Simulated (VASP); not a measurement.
InSb (zinc blende): the mBJ gap over mesh and path against the volume, with the cell scaled uniformly; LDA's own equilibrium is at 33.567 Å³/atom. VASP (PAW), 400 eV cut-off, 11×11×11 Γ-centred mesh, Gaussian smearing of 0.050 eV, potentials In_d Sb. mBJ is a potential without an energy functional, so only the levels count. Spin–orbit coupling is left out; it would narrow the gaps markedly in InSb.  Fit the value as a straight line in ln V.

| V (Å³/atom) | mBJ gap over mesh and path (eV) |
|---|---|
| 30.546 | 1.139 |
| 31.553 | 0.943 |
| 32.56 | 0.754 |
| 33.567 | 0.573 |
| 34.574 | 0.399 |
| 35.581 | 0.232 |

Task: Fit the rows as the text says and predict the value at 29.539.

Result: The slope against ln V is -5.95 eV, the volume deformation potential of this gap. The line misses the rows by up to 0.003 and gives 1.336 at 29.539. The run gave 1.318, -0.018 from the line. The rows lie above the line at both ends, so a value below it doesn't continue their curvature: it suggests that another conduction-band valley has become the lowest at this compression, where the fit for the direct gap no longer holds.

Left out are failed runs and those whose mesh is unfit for this quantity.

The compound is InSb in the zinc blende structure.
